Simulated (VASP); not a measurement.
# WC: accuracy against cost in the smearing and PAW data sets, part 2 of 3

How sensitive are energy, pressure and forces of WC to the smearing and PAW data sets? The atoms are off their equilibrium sites, so that forces can be compared too. The series runs use PBEsol. The atoms of the start are displaced at random from the sites of a Fm-3m cell.

VASP 6.6.1, plane waves and PAW; the level of theory is named at each step.

Still holding for the runs below: The k-mesh is coarse for a metal.

So far. Step 6 (Smearing: ISMEAR = 0, SIGMA = 0.5): Against the run before the energy at zero width moves by -3.61 meV an atom and the pressure by +0.53 GPa, after 13 cycles in 12 s. The entropy term T·S comes to 68.02 meV an atom in size.

## (7) Smearing: ISMEAR = 2, SIGMA = 0.01

Level of this step: PBEsol; plane waves and PAW (W, C) (VASP).

INCAR

```
SYSTEM = WC
PREC = Accurate
ENCUT = 520
EDIFF = 1E-06
NELM = 100
ISMEAR = 2
SIGMA = 0.01
LREAL = .FALSE.
ALGO = Normal
GGA = PS
NBANDS = 11
LASPH = .TRUE.
LORBIT = 11
LWAVE = .FALSE.
LCHARG = .FALSE.
KPAR = 2
ISIF = 2
```

POSCAR

```
WC
1.0
    0.0000000000      2.1926840000      2.1926840000
    2.1926840000      0.0000000000      2.1926840000
    2.1926840000      2.1926840000      0.0000000000
W C
1 1
Direct
   -0.0174180000     -0.0048180000      0.0027980000
    0.5174460000      0.5059440000      0.4867750000
```

KPOINTS

```
Automatic mesh
0
Gamma
9 9 9
0 0 0
```

The projector-augmented-wave data sets are W and C (PBE family, release 64).

Started as:

```
$ mpirun -np 2 vasp_std
```

The log of the run:

```text
[... set-up lines as in an earlier step ...]
 entering main loop
       N       E                     dE             d eps       ncg     rms          rms(c)
DAV:   1     0.214930267471E+02    0.21493E+02   -0.49823E+03  8038   0.818E+02
DAV:   2    -0.244257179940E+02   -0.45919E+02   -0.43506E+02  9421   0.196E+02
DAV:   3    -0.263454590432E+02   -0.19197E+01   -0.18858E+01 10050   0.332E+01
DAV:   4    -0.263603049919E+02   -0.14846E-01   -0.14831E-01  8842   0.331E+00
[...]
DAV:  10    -0.229788995169E+02    0.16849E-03   -0.18435E-03  9676   0.357E-01    0.254E-01
DAV:  11    -0.229788332353E+02    0.66282E-04   -0.25466E-04 10379   0.101E-01    0.434E-02
DAV:  12    -0.229788335192E+02   -0.28385E-06   -0.78069E-06  8998   0.220E-02
   1 F= -.22978834E+02 E0= -.22978836E+02  d E =0.102954E-04
```

Elapsed: 12 s, on 2 MPI ranks of Intel Xeon 6975P-C (Granite Rapids), shared host; peak memory 0.41 GiB; 22 s of CPU time.

OUTCAR, selected parts (step 7):

```text
  Total       -1.1172194     -1.1657901     -0.8489788     -0.0060914     -0.1301729      0.1214811
  in kB      -84.8967164    -88.5875719    -64.5133015     -0.4628837     -9.8917439      9.2312674
  external PRESSURE =     -79.3325299 kB  Pullay stress =       0.0000000 kB

 POSITION                                       TOTAL-FORCE (eV/Angst)
 -----------------------------------------------------------------------------------
      2.18825      2.16063      4.33661        -0.060730      0.292994      0.636455
      2.17672      2.20194      2.24397         0.060730     -0.292994     -0.636455
 -----------------------------------------------------------------------------------
    total drift:                               -0.000024     -0.000014      0.000088

  FREE ENERGIE OF THE ION-ELECTRON SYSTEM (eV)
  ---------------------------------------------------
  free  energy   TOTEN  =       -22.9788335192 eV

  energy  without entropy=      -22.9788438146  energy(sigma->0) =      -22.97883609

[... 2 parts as in an earlier step ...]

[... 1 further part left out ...]
[key lines of the parts left out:]
E-fermi :   9.3763
```

Against the first of the series the energy at zero width stays within 0.01 meV an atom and the pressure within 0.01 GPa, after 12 cycles in 12 s. The entropy term T·S comes to 0.01 meV an atom in size.

## (8) Smearing: ISMEAR = 2, SIGMA = 0.05

Edit INCAR of step 7 so:

```diff
@@ -6,3 +6,3 @@
 ISMEAR = 2
-SIGMA = 0.01
+SIGMA = 0.05
 LREAL = .FALSE.
```

POSCAR is that of step 7.

KPOINTS is that of step 7.

Started as:

```
$ mpirun -np 2 vasp_std
```

The log of the run:

```text
[... set-up lines as in an earlier step ...]
 entering main loop
       N       E                     dE             d eps       ncg     rms          rms(c)
DAV:   1     0.214930621490E+02    0.21493E+02   -0.49823E+03  8038   0.818E+02
DAV:   2    -0.244257561048E+02   -0.45919E+02   -0.43505E+02  9421   0.196E+02
DAV:   3    -0.263454093699E+02   -0.19197E+01   -0.18858E+01 10050   0.332E+01
DAV:   4    -0.263602483439E+02   -0.14839E-01   -0.14817E-01  8842   0.331E+00
[...]
DAV:  10    -0.229788725356E+02    0.17458E-03   -0.15694E-03  9583   0.341E-01    0.251E-01
DAV:  11    -0.229788304446E+02    0.42091E-04   -0.21515E-04  9834   0.946E-02    0.170E-02
DAV:  12    -0.229788296091E+02    0.83550E-06   -0.44738E-06  8943   0.178E-02
   1 F= -.22978830E+02 E0= -.22978816E+02  d E =-.547376E-04
```

Elapsed: 12 s, on 2 MPI ranks; peak memory 0.42 GiB; 22 s of CPU time.

From OUTCAR (step 8):

```text
  Total       -1.1474548     -1.1398132     -0.8458224      0.0154770     -0.1495117      0.0752298
  in kB      -87.1942848    -86.6136056    -64.2734551      1.1760857    -11.3612874      5.7166605
  external PRESSURE =     -79.3604485 kB  Pullay stress =       0.0000000 kB

 POSITION                                       TOTAL-FORCE (eV/Angst)
 -----------------------------------------------------------------------------------
      2.18825      2.16063      4.33661        -0.073434      0.280212      0.635930
      2.17672      2.20194      2.24397         0.073434     -0.280212     -0.635930
 -----------------------------------------------------------------------------------
    total drift:                               -0.000035     -0.000028      0.000185

  FREE ENERGIE OF THE ION-ELECTRON SYSTEM (eV)
  ---------------------------------------------------
  free  energy   TOTEN  =       -22.9788296091 eV

  energy  without entropy=      -22.9787748715  energy(sigma->0) =      -22.97881592

[... 2 parts as in an earlier step ...]

[... 1 further part left out ...]
[key lines of the parts left out:]
E-fermi :   9.3779
```

Against the run before the energy at zero width moves by +0.01 meV an atom while the pressure stays within 0.01 GPa, after 12 cycles in 12 s. The entropy term T·S comes to 0.03 meV an atom in size.

## (9) Smearing: ISMEAR = 2, SIGMA = 0.1

Edit INCAR of step 8 so:

```diff
@@ -6,3 +6,3 @@
 ISMEAR = 2
-SIGMA = 0.05
+SIGMA = 0.1
 LREAL = .FALSE.
```

POSCAR is that of step 8.

KPOINTS is that of step 8.

Started as:

```
$ mpirun -np 2 vasp_std
```

The log of the run:

```text
[... set-up lines as in an earlier step ...]
 entering main loop
       N       E                     dE             d eps       ncg     rms          rms(c)
DAV:   1     0.214930248382E+02    0.21493E+02   -0.49823E+03  8038   0.818E+02
DAV:   2    -0.244259463987E+02   -0.45919E+02   -0.43505E+02  9421   0.196E+02
DAV:   3    -0.263454077026E+02   -0.19195E+01   -0.18857E+01 10050   0.332E+01
DAV:   4    -0.263602741344E+02   -0.14866E-01   -0.14834E-01  8842   0.331E+00
[...]
DAV:  11    -0.229790292532E+02    0.27626E-04   -0.15493E-04  9301   0.834E-02    0.649E-03
DAV:  12    -0.229790260473E+02    0.32058E-05   -0.38113E-06  8614   0.147E-02    0.105E-02
DAV:  13    -0.229790250652E+02    0.98212E-06   -0.26918E-07  5095   0.604E-03
   1 F= -.22979025E+02 E0= -.22978849E+02  d E =-.705856E-03
```

It took 12 s on 2 MPI ranks; peak memory 0.41 GiB.

Parts of OUTCAR (step 9):

```text
  Total       -1.1853173     -1.1801442     -0.7614890      0.0233192     -0.1519906      0.0485835
  in kB      -90.0714335    -89.6783344    -57.8650162      1.7720087    -11.5496597      3.6918287
  external PRESSURE =     -79.2049280 kB  Pullay stress =       0.0000000 kB

 POSITION                                       TOTAL-FORCE (eV/Angst)
 -----------------------------------------------------------------------------------
      2.18825      2.16063      4.33661        -0.077868      0.272833      0.643651
      2.17672      2.20194      2.24397         0.077868     -0.272833     -0.643651
 -----------------------------------------------------------------------------------
    total drift:                               -0.000035      0.000008      0.000013

  FREE ENERGIE OF THE ION-ELECTRON SYSTEM (eV)
  ---------------------------------------------------
  free  energy   TOTEN  =       -22.9790250652 eV

  energy  without entropy=      -22.9783192088  energy(sigma->0) =      -22.97884860

[... 2 parts as in an earlier step ...]

[... 1 further part left out ...]
[key lines of the parts left out:]
E-fermi :   9.3834
```

Against the run before the energy at zero width moves by -0.02 meV an atom and the pressure by +0.02 GPa, after 13 cycles in 12 s. The entropy term T·S comes to 0.35 meV an atom in size.

## (10) Smearing: ISMEAR = 2, SIGMA = 0.2

Edit INCAR of step 9 so:

```diff
@@ -6,3 +6,3 @@
 ISMEAR = 2
-SIGMA = 0.1
+SIGMA = 0.2
 LREAL = .FALSE.
```

POSCAR is that of step 9.

KPOINTS is that of step 9.

Started as:

```
$ mpirun -np 2 vasp_std
```

The log of the run:

```text
[... set-up lines as in an earlier step ...]
 entering main loop
       N       E                     dE             d eps       ncg     rms          rms(c)
DAV:   1     0.214928251259E+02    0.21493E+02   -0.49823E+03  8038   0.818E+02
DAV:   2    -0.244261047608E+02   -0.45919E+02   -0.43504E+02  9421   0.196E+02
DAV:   3    -0.263452224203E+02   -0.19191E+01   -0.18858E+01 10050   0.332E+01
DAV:   4    -0.263601265145E+02   -0.14904E-01   -0.14870E-01  8842   0.331E+00
[...]
DAV:  11    -0.229802460685E+02    0.24071E-04   -0.14444E-04  9301   0.807E-02    0.833E-03
DAV:  12    -0.229802419971E+02    0.40715E-05   -0.42551E-06  8540   0.146E-02    0.135E-02
DAV:  13    -0.229802413486E+02    0.64847E-06   -0.37197E-07  5098   0.669E-03
   1 F= -.22980241E+02 E0= -.22979619E+02  d E =-.248921E-02
```

It took 12 s on 2 MPI ranks; peak memory 0.42 GiB.

OUTCAR, selected parts (step 10):

```text
  Total       -1.2309696     -1.1801891     -0.7171047      0.0152444     -0.1138797      0.0330027
  in kB      -93.5405219    -89.6817401    -54.4922825      1.1584112     -8.6536425      2.5078513
  external PRESSURE =     -79.2381815 kB  Pullay stress =       0.0000000 kB

 POSITION                                       TOTAL-FORCE (eV/Angst)
 -----------------------------------------------------------------------------------
      2.18825      2.16063      4.33661        -0.079946      0.283724      0.653689
      2.17672      2.20194      2.24397         0.079946     -0.283724     -0.653689
 -----------------------------------------------------------------------------------
    total drift:                               -0.000036      0.000009      0.000028

  FREE ENERGIE OF THE ION-ELECTRON SYSTEM (eV)
  ---------------------------------------------------
  free  energy   TOTEN  =       -22.9802413486 eV

  energy  without entropy=      -22.9777521399  energy(sigma->0) =      -22.97961905

[... 2 parts as in an earlier step ...]

[... 1 further part left out ...]
[key lines of the parts left out:]
E-fermi :   9.3973
```

Against the run before the energy at zero width moves by -0.39 meV an atom while the pressure stays within 0.01 GPa, after 13 cycles in 12 s. The entropy term T·S comes to 1.24 meV an atom in size.

## (11) Smearing: ISMEAR = 2, SIGMA = 0.5

Edit INCAR of step 10 so:

```diff
@@ -6,3 +6,3 @@
 ISMEAR = 2
-SIGMA = 0.2
+SIGMA = 0.5
 LREAL = .FALSE.
```

POSCAR is that of step 10.

KPOINTS is that of step 10.

Started as:

```
$ mpirun -np 2 vasp_std
```

The log of the run:

```text
[... set-up lines as in an earlier step ...]
 entering main loop
       N       E                     dE             d eps       ncg     rms          rms(c)
DAV:   1     0.214930523702E+02    0.21493E+02   -0.49823E+03  8038   0.818E+02
DAV:   2    -0.244263561504E+02   -0.45919E+02   -0.43505E+02  9421   0.196E+02
DAV:   3    -0.263455139266E+02   -0.19192E+01   -0.18842E+01 10050   0.332E+01
DAV:   4    -0.263605124795E+02   -0.14999E-01   -0.14974E-01  8842   0.332E+00
[...]
DAV:  11    -0.229856038376E+02    0.16557E-04   -0.11066E-04  9255   0.703E-02    0.103E-02
DAV:  12    -0.229855998961E+02    0.39415E-05   -0.41273E-06  7570   0.135E-02    0.127E-02
DAV:  13    -0.229855994433E+02    0.45280E-06   -0.52077E-07  5071   0.736E-03
   1 F= -.22985599E+02 E0= -.22982248E+02  d E =-.134073E-01
```

Elapsed: 12 s, on 2 MPI ranks; peak memory 0.42 GiB; 24 s of CPU time.

Parts of OUTCAR (step 11):

```text
  Total       -1.2864118     -1.1909616     -0.6388177      0.0076405     -0.0636690      0.0181622
  in kB      -97.7535297    -90.5003354    -48.5433112      0.5805980     -4.8381602      1.3801300
  external PRESSURE =     -78.9323921 kB  Pullay stress =       0.0000000 kB

 POSITION                                       TOTAL-FORCE (eV/Angst)
 -----------------------------------------------------------------------------------
      2.18825      2.16063      4.33661        -0.082713      0.296219      0.677276
      2.17672      2.20194      2.24397         0.082713     -0.296219     -0.677276
 -----------------------------------------------------------------------------------
    total drift:                               -0.000035      0.000005      0.000034

  FREE ENERGIE OF THE ION-ELECTRON SYSTEM (eV)
  ---------------------------------------------------
  free  energy   TOTEN  =       -22.9855994433 eV

  energy  without entropy=      -22.9721920955  energy(sigma->0) =      -22.98224761

[... 2 parts as in an earlier step ...]

[... 1 further part left out ...]
[key lines of the parts left out:]
E-fermi :   9.4324
```

Against the run before the energy at zero width moves by -1.31 meV an atom and the pressure by +0.03 GPa, after 13 cycles in 12 s. The entropy term T·S comes to 6.70 meV an atom in size.

## (12) Smearing: ISMEAR = -5

Edit INCAR of step 11 so:

```diff
@@ -5,4 +5,4 @@
 NELM = 100
-ISMEAR = 2
-SIGMA = 0.5
+ISMEAR = -5
+SIGMA = 0.05
 LREAL = .FALSE.
```

POSCAR is that of step 11.

KPOINTS is that of step 11.

Started as:

```
$ mpirun -np 2 vasp_std
```

The log of the run:

```text
[... set-up lines as in an earlier step ...]
 entering main loop
       N       E                     dE             d eps       ncg     rms          rms(c)
DAV:   1     0.215273511530E+02    0.21527E+02   -0.49823E+03  8038   0.818E+02
DAV:   2    -0.244287586492E+02   -0.45956E+02   -0.43860E+02  9421   0.196E+02
DAV:   3    -0.263552180024E+02   -0.19265E+01   -0.18957E+01 10050   0.332E+01
DAV:   4    -0.263701076657E+02   -0.14890E-01   -0.14910E-01  8842   0.331E+00
[...]
DAV:  12    -0.229993678511E+02    0.14420E-04   -0.42365E-06  7400   0.135E-02    0.140E-02
DAV:  13    -0.229993711799E+02   -0.33288E-05   -0.60891E-07  5092   0.757E-03    0.216E-03
DAV:  14    -0.229993711710E+02    0.89884E-08   -0.40105E-08  4546   0.192E-03
   1 F= -.22999371E+02 E0= -.22999371E+02  d E =0.000000E+00
 -----------------------------------------------------------------------------
|                                                                             |
|           W    W    AA    RRRRR   N    N  II  N    N   GGGG   !!!           |
|           W    W   A  A   R    R  NN   N  II  NN   N  G    G  !!!           |
|           W    W  A    A  R    R  N N  N  II  N N  N  G       !!!           |
|           W WW W  AAAAAA  RRRRR   N  N N  II  N  N N  G  GGG   !            |
|           WW  WW  A    A  R   R   N   NN  II  N   NN  G    G                |
|           W    W  A    A  R    R  N    N  II  N    N   GGGG   !!!           |
|                                                                             |
|     Tetrahedron method does not include variations of the Fermi             |
|     occupations, so forces and stress will be inaccurate. We suggest        |
|     using a different smearing scheme ISMEAR = 1 or 2 for metals in         |
|     relaxations.                                                            |
|                                                                             |
 -----------------------------------------------------------------------------
```

The job ended after 13 s (2 MPI ranks; peak memory 0.43 GiB).

Parts of OUTCAR (step 12):

```text
  Total       -1.3125413     -1.2268399     -0.7028635     -0.0014457     -0.0593288      0.0141456
  in kB      -99.7390916    -93.2267029    -53.4101051     -0.1098558     -4.5083528      1.0749130
  external PRESSURE =     -82.1252999 kB  Pullay stress =       0.0000000 kB

 POSITION                                       TOTAL-FORCE (eV/Angst)
 -----------------------------------------------------------------------------------
      2.18825      2.16063      4.33661        -0.076712      0.269900      0.705451
      2.17672      2.20194      2.24397         0.076712     -0.269900     -0.705451
 -----------------------------------------------------------------------------------
    total drift:                               -0.000033     -0.000005     -0.000000

  FREE ENERGIE OF THE ION-ELECTRON SYSTEM (eV)
  ---------------------------------------------------
  free  energy   TOTEN  =       -22.9993711710 eV

  energy  without entropy=      -22.9993711710  energy(sigma->0) =      -22.99937117

[... 2 parts as in an earlier step ...]

[... 1 further part left out ...]
[key lines of the parts left out:]
E-fermi :   9.3592
```

With tetrahedra the forces and stress of a metal are not exact derivatives of the energy.

Against the first of the series the energy at zero width moves by -10.27 meV an atom and the pressure by -0.28 GPa, after 14 cycles in 13 s.

## (13) The smearing series as a table

This step: convergence of PBEsol results with the smearing; plane waves and PAW (VASP 6.6.1).

This step runs nothing: it gathers the runs above.

One cell and one 9×9×9 mesh. Free energy against width, by row:

```tsv
Gaussian width σ (eV)	free energy less that at the narrowest width (meV/atom)
0.01	0
0.05	-0.71
0.1	-2.51
0.2	-8.07
0.5	-38.88
```

Differences are taken from the run with ISMEAR = 0, SIGMA = 0.01. Results of the series, by row:

```tsv
setting	status	energy less the reference (meV/atom)	pressure (GPa)	largest force difference (meV/Å)	SCF cycles	wall time (s)
ISMEAR = 0, SIGMA = 0.01	converged	0	-7.933	0	12	11.8
ISMEAR = 0, SIGMA = 0.05	converged	-0.05522	-7.918	13.6	14	12.8
ISMEAR = 0, SIGMA = 0.1	converged	-0.3733	-7.901	21.25	13	12.2
ISMEAR = 0, SIGMA = 0.2	converged	-1.296	-7.844	37.24	13	12.2
ISMEAR = 0, SIGMA = 0.5	converged	-4.907	-7.316	68.84	13	12.2
ISMEAR = 2, SIGMA = 0.01	converged	-0.00171	-7.933	3.992	12	11.6
ISMEAR = 2, SIGMA = 0.05	converged	0.008375	-7.936	10.44	12	11.8
ISMEAR = 2, SIGMA = 0.1	converged	-0.007965	-7.92	17.82	13	12.4
ISMEAR = 2, SIGMA = 0.2	converged	-0.3932	-7.924	15.82	13	12.4
ISMEAR = 2, SIGMA = 0.5	converged	-1.707	-7.893	39.41	13	12.4
ISMEAR = -5	converged	-10.27	-8.213	67.58	14	13.4
```

## (14) PAW data sets: minimal 64: W C

This step: PBEsol; plane waves and PAW (W, C) (VASP 6.6.1).

Data sets differ in which electrons are valence and how hard the partial waves are.

Edit INCAR of step 12 so:

```diff
@@ -5,3 +5,3 @@
 NELM = 100
-ISMEAR = -5
+ISMEAR = -1
 SIGMA = 0.05
```

POSCAR is that of step 12.

KPOINTS is that of step 12.

Started as:

```
$ mpirun -np 2 vasp_std
```

The log of the run:

```text
[... set-up lines as in an earlier step ...]
 entering main loop
       N       E                     dE             d eps       ncg     rms          rms(c)
DAV:   1     0.214908490277E+02    0.21491E+02   -0.49823E+03  8038   0.818E+02
DAV:   2    -0.244292379939E+02   -0.45920E+02   -0.43505E+02  9421   0.196E+02
DAV:   3    -0.263489526750E+02   -0.19197E+01   -0.18857E+01 10050   0.332E+01
DAV:   4    -0.263638990910E+02   -0.14946E-01   -0.14915E-01  8842   0.331E+00
DAV:   5    -0.263639853904E+02   -0.86299E-04   -0.86290E-04  9758   0.223E-01    0.333E+01
DAV:   6    -0.231092443512E+02    0.32547E+01   -0.15810E+01  9316   0.241E+01    0.106E+01
DAV:   7    -0.230315942389E+02    0.77650E-01   -0.76837E-01  8327   0.682E+00    0.842E+00
DAV:   8    -0.229951523458E+02    0.36442E-01   -0.14004E-01  9143   0.273E+00    0.257E+00
DAV:   9    -0.229866482909E+02    0.85041E-02   -0.24663E-02  8813   0.100E+00    0.307E-01
DAV:  10    -0.229864514696E+02    0.19682E-03   -0.12852E-03  9390   0.320E-01    0.253E-01
DAV:  11    -0.229864297422E+02    0.21727E-04   -0.13385E-04  9274   0.776E-02    0.899E-03
DAV:  12    -0.229864256579E+02    0.40843E-05   -0.42636E-06  8498   0.143E-02    0.135E-02
DAV:  13    -0.229864250705E+02    0.58744E-06   -0.43336E-07  5083   0.691E-03
   1 F= -.22986425E+02 E0= -.22980061E+02  d E =-.127283E-01
```

Elapsed: 12 s, on 2 MPI ranks; peak memory 0.41 GiB; 24 s of CPU time.

Parts of OUTCAR (step 14):

```text
   NELECT =      10.0000    total number of electrons

 E-fermi :   9.4028

 k-point     1 :       0.0000    0.0000    0.0000
  band No.  band energies     occupation
    ...
      4       6.7514      2.00000
      5       7.5262      2.00000
      6       8.3176      2.00000
      7       8.9032      1.99991
      8       9.1146      1.99375
      9       9.6770      0.00827
     10      15.9991      0.00000
     11      19.5057      0.00000

  Total       -1.2394434     -1.1789812     -0.6965320      0.0123760     -0.0956705      0.0283137
  in kB      -94.1844357    -89.5899570    -52.9289810      0.9404401     -7.2699341      2.1515401
  external PRESSURE =     -78.9011246 kB  Pullay stress =       0.0000000 kB

 POSITION                                       TOTAL-FORCE (eV/Angst)
 -----------------------------------------------------------------------------------
      2.18825      2.16063      4.33661        -0.080982      0.286913      0.663667
      2.17672      2.20194      2.24397         0.080982     -0.286913     -0.663667
 -----------------------------------------------------------------------------------
    total drift:                               -0.000036      0.000009      0.000032

  FREE ENERGIE OF THE ION-ELECTRON SYSTEM (eV)
  ---------------------------------------------------
  free  energy   TOTEN  =       -22.9864250705 eV

  energy  without entropy=      -22.9736967950  energy(sigma->0) =      -22.98006093

[... 8 parts as in an earlier step ...]

[... 9 further parts left out ...]
```

This step gave:

```yaml
scf_cycles: 13
free_energy_toten: -22.99 eV
fermi_energy: 9.403 eV
pressure: -7.890 GPa
```

The series starts at -11.4900 eV an atom and -7.89 GPa, after 13 cycles in 12 s.

[end of part 2 of 3]

[Lines on the potential files, build, host, timing and source positions are cut from VASP's logs without a mark.]

[Logs are printed without paths, hosts, clocks, repeated set-up lines and the standing remarks that a program may print on its own settings, such as how far it seeks lower states.]

[Hosts, paths, dates, database ids (printed as entryN), source tags and the programs' standing remarks are cut or masked in the printed files.]

[A measured line is paired with the nearest computed mode of its activity, which favours agreement.]

[In band tables of VASP the shares of atoms and orbitals are scaled to a sum of 1 inside the atoms' spheres.]
